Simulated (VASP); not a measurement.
Level of theory: LDA (Ceperley-Alder, Perdew-Zunger), VASP's LDA PAW potentials (set 64) (plane waves; VASP).

VASP input:

File KPOINTS:
```
Automatic mesh
0
Gamma
7 2 1
0 0 0
```

POSCAR:
```
MoS2
1
    3.2239740000     0.0000000000     0.0000000000
    0.0000000000    13.3378490000     0.0000000000
    0.0000000000     0.0000000000    21.3564000000
Mo S
6 12
Direct
  0.5833330000   0.2500000000   0.3708260000
  0.5833330000   0.7500000000   0.3708260000
  0.0833330000   0.2500000000   0.5000000000
  0.0833330000   0.7500000000   0.5000000000
  0.5833330000   0.2500000000   0.6291700000
  0.5833330000   0.7500000000   0.6291700000
  0.0833330000   0.3677400000   0.4138850000
  0.0833330000   0.6322600000   0.3277710000
  0.0833330000   0.8677400000   0.3277710000
  0.0833330000   0.1322600000   0.4138850000
  0.5833330000   0.3677400000   0.5430550000
  0.5833330000   0.6322600000   0.4569400000
  0.5833330000   0.8677400000   0.4569400000
  0.5833330000   0.1322600000   0.5430550000
  0.0833330000   0.3677400000   0.6722290000
  0.0833330000   0.6322600000   0.5861150000
  0.0833330000   0.8677400000   0.5861150000
  0.0833330000   0.1322600000   0.6722290000
```

**INCAR**
```
ALGO = Normal
DIPOL = 0.5 0.5 0.5
EDIFF = 1E-6
ENCUT = 300
IDIPOL = 3
ISIF = 2
ISMEAR = 1
LASPH = .TRUE.
LCHARG = .FALSE.
LDIPOL = .TRUE.
LMAXMIX = 4
LREAL = Auto
LWAVE = .FALSE.
NELM = 100
PREC = Accurate
SIGMA = 0.1
SYSTEM = MoS2
```

POTCAR, in this order: Mo_sv S (LDA.64 set). Program: vasp_std.

Output of the run:

File OSZICAR:
```
       N       E                     dE             d eps       ncg     rms          rms(c)
DAV:   1     0.100627306099E+04    0.10063E+04   -0.64290E+04  1920   0.903E+02
DAV:   2    -0.466200516734E+02   -0.10529E+04   -0.10249E+04  1851   0.272E+02
DAV:   3    -0.143287472073E+03   -0.96667E+02   -0.94881E+02  1712   0.756E+01
DAV:   4    -0.148034584156E+03   -0.47471E+01   -0.47024E+01  2000   0.151E+01
DAV:   5    -0.148168131774E+03   -0.13355E+00   -0.13311E+00  1960   0.259E+00    0.512E+01
DAV:   6    -0.142385673985E+03    0.57825E+01   -0.10532E+02  1747   0.302E+01    0.285E+01
DAV:   7    -0.146310036481E+03   -0.39244E+01   -0.10251E+02  1862   0.355E+01    0.219E+01
DAV:   8    -0.138782127463E+03    0.75279E+01   -0.36078E+01  1854   0.175E+01    0.157E+01
DAV:   9    -0.135479696458E+03    0.33024E+01   -0.13010E+01  1789   0.108E+01    0.660E+00
DAV:  10    -0.135183513883E+03    0.29618E+00   -0.17850E+00  1936   0.339E+00    0.387E+00
DAV:  11    -0.135203344513E+03   -0.19831E-01   -0.61975E-01  1780   0.208E+00    0.309E+00
DAV:  12    -0.135092350607E+03    0.11099E+00   -0.61403E-01  1851   0.226E+00    0.170E+00
DAV:  13    -0.135077870986E+03    0.14480E-01   -0.84659E-02  1924   0.138E+00    0.878E-01
DAV:  14    -0.135076759661E+03    0.11113E-02   -0.18940E-02  1907   0.591E-01    0.597E-01
DAV:  15    -0.135076240446E+03    0.51922E-03   -0.43728E-03  1865   0.312E-01    0.358E-01
DAV:  16    -0.135078462393E+03   -0.22219E-02   -0.60290E-03  1816   0.222E-01    0.107E-01
DAV:  17    -0.135080006156E+03   -0.15438E-02   -0.72060E-04  1953   0.830E-02    0.124E-01
DAV:  18    -0.135082233939E+03   -0.22278E-02   -0.70991E-04  1624   0.551E-02    0.507E-02
DAV:  19    -0.135083940089E+03   -0.17062E-02   -0.59795E-04  1723   0.432E-02    0.425E-02
DAV:  20    -0.135085296843E+03   -0.13568E-02   -0.17635E-04  1608   0.254E-02    0.351E-02
DAV:  21    -0.135085771455E+03   -0.47461E-03   -0.38833E-05  1504   0.957E-03    0.247E-02
DAV:  22    -0.135086113469E+03   -0.34201E-03   -0.34850E-05  1440   0.114E-02    0.904E-03
DAV:  23    -0.135086271472E+03   -0.15800E-03   -0.80604E-06  1360   0.640E-03    0.411E-03
DAV:  24    -0.135086384178E+03   -0.11271E-03   -0.70293E-06  1224   0.397E-03    0.465E-03
DAV:  25    -0.135086416252E+03   -0.32074E-04   -0.20793E-06  1200   0.195E-03    0.342E-03
DAV:  26    -0.135086437766E+03   -0.21514E-04   -0.10447E-06  1120   0.164E-03    0.107E-03
DAV:  27    -0.135086448394E+03   -0.10628E-04   -0.39068E-07  1032   0.109E-03    0.839E-04
DAV:  28    -0.135086454223E+03   -0.58291E-05   -0.24097E-07  1000   0.890E-04    0.593E-04
DAV:  29    -0.135086455649E+03   -0.14253E-05   -0.60388E-08   872   0.492E-04    0.477E-04
DAV:  30    -0.135086456847E+03   -0.11987E-05   -0.49854E-08   936   0.362E-04    0.210E-04
DAV:  31    -0.135086457206E+03   -0.35822E-06   -0.17392E-08   864   0.236E-04
   1 F= -.13508646E+03 E0= -.13508972E+03  d E =0.978061E-02
```

**OUTCAR**
```
------------------------ aborting loop because EDIFF is reached ----------------------------------------
  FORCE on cell =-STRESS in cart. coord.  units (eV):
  Direction    XX          YY          ZZ          XY          YZ          ZX
  --------------------------------------------------------------------------------------
  Total      -35.6551660    -24.2210863    -16.0189315      0.0000000     -0.0000000      0.0000000
  in kB      -62.2053404    -42.2570160    -27.9472290      0.0000000     -0.0000000      0.0000000
  external PRESSURE =     -44.1365285 kB  Pullay stress =       0.0000000 kB
  volume of cell :      918.34
      direct lattice vectors                 reciprocal lattice vectors
     3.223974000  0.000000000  0.000000000     0.310176199  0.000000000  0.000000000
     0.000000000 13.337849000  0.000000000     0.000000000  0.074974608  0.000000000
     0.000000000  0.000000000 21.356400000     0.000000000  0.000000000  0.046824371
 POSITION                                       TOTAL-FORCE (eV/Angst)
 -----------------------------------------------------------------------------------
      1.88065      3.33446      7.91951         0.000000      0.000000      2.430461
      1.88065     10.00339      7.91951        -0.000000      0.000000     -0.151663
      0.26866      3.33446     10.67820         0.000000      0.000000     -0.243914
      0.26866     10.00339     10.67820         0.000000      0.000000      0.243914
      1.88065      3.33446     13.43681        -0.000000      0.000000      0.151663
      1.88065     10.00339     13.43681         0.000000      0.000000     -2.430461
      0.26866      4.90486      8.83909        -0.000000     -1.081352     -0.707286
      0.26866      8.43299      7.00001        -0.000000      1.059203      0.524167
      0.26866     11.57379      7.00001        -0.000000     -1.059203      0.524167
      0.26866      1.76406      8.83909        -0.000000      1.081352     -0.707286
      1.88065      4.90486     11.59770        -0.000000     -0.862470      0.041421
      1.88065      8.43299      9.75859        -0.000000      0.862470     -0.041421
      1.88065     11.57379      9.75859        -0.000000     -0.862470     -0.041421
      1.88065      1.76406     11.59770        -0.000000      0.862470      0.041421
      0.26866      4.90486     14.35639        -0.000000     -1.059203     -0.524167
      0.26866      8.43299     12.51731        -0.000000      1.081352      0.707286
      0.26866     11.57379     12.51731        -0.000000     -1.081352      0.707286
      0.26866      1.76406     14.35639        -0.000000      1.059203     -0.524167
 -----------------------------------------------------------------------------------
    total drift:                               -0.000000     -0.000000      0.696746
  FREE ENERGIE OF THE ION-ELECTRON SYSTEM (eV)
  ---------------------------------------------------
  free  energy   TOTEN  =      -135.0864572055 eV

  energy  without entropy=     -135.0962378150  energy(sigma->0) =     -135.08971741
```
(Selected blocks of OUTCAR.)

**OUTCAR**
```
 val. band max:       -1.0045011203   @ k =   0.0000   0.0000   0.0000

 cond. band min:      -0.9530931738   @ k =   0.4286   0.5000   0.0000


 Fermi energy:        -0.9614031812

 k-point     1 :       0.0000    0.0000    0.0000
  band No.  band energies     occupation
      1     -61.9451      2.00000
      2     -61.9425      2.00000
      3     -61.8637      2.00000
      4     -61.8543      2.00000
      5     -61.8323      2.00000
      6     -61.8213      2.00000
      7     -36.3686      2.00000
      8     -36.3686      2.00000
      9     -36.2858      2.00000
     10     -36.2831      2.00000
     11     -36.2237      2.00000
     12     -36.2221      2.00000
     13     -36.1911      2.00000
     14     -36.1819      2.00000
     15     -36.1692      2.00000
     16     -36.1665      2.00000
     17     -36.1232      2.00000
     18     -36.1121      2.00000
     19     -36.1118      2.00000
     20     -36.1095      2.00000
     21     -36.0102      2.00000
     22     -36.0008      2.00000
     23     -35.9051      2.00000
     24     -35.8941      2.00000
     25     -15.0487      2.00000
     26     -14.9514      2.00000
     27     -14.1943      2.00000
     28     -14.1166      2.00000
     29     -14.0059      2.00000
     30     -13.8740      2.00000
     31     -13.5634      2.00000
     32     -13.4921      2.00000
     33     -13.0898      2.00000
     34     -13.0688      2.00000
     35     -12.4225      2.00000
     36     -12.4079      2.00000
     37      -6.8962      2.00000
     38      -6.6500      2.00000
     39      -6.4316      2.00000
     40      -6.3018      2.00000
     41      -5.7537      2.00000
     42      -5.7064      2.00000
     43      -5.6264      2.00000
     44      -5.5247      2.00000
     45      -5.3378      2.00000
     46      -5.3140      2.00000
     47      -4.6222      2.00000
     48      -4.6131      2.00000
     49      -4.5357      2.00000
     50      -4.3481      2.00000
     51      -4.3343      2.00000
...
```

At this cut-off the stress carries a Pulay error, which pulls relaxed volumes low. The cell holds a wide vacuum, so values per volume refer to the whole cell.

The cell is a slab cut across the layers of MoS2, not a monolayer: the layers stack along b, and the vacuum along c cuts through them. Each layer is left as a narrow ribbon along a with bare, unrelaxed edges, so the large forces and the bands near the Fermi level are those of this cut slab, not of bulk or monolayer MoS2. The run is not spin-polarised, though bare zigzag edges like these can be magnetic, so a lower magnetic state isn't ruled out. The database entry it was built from may be metastable or hypothetical.
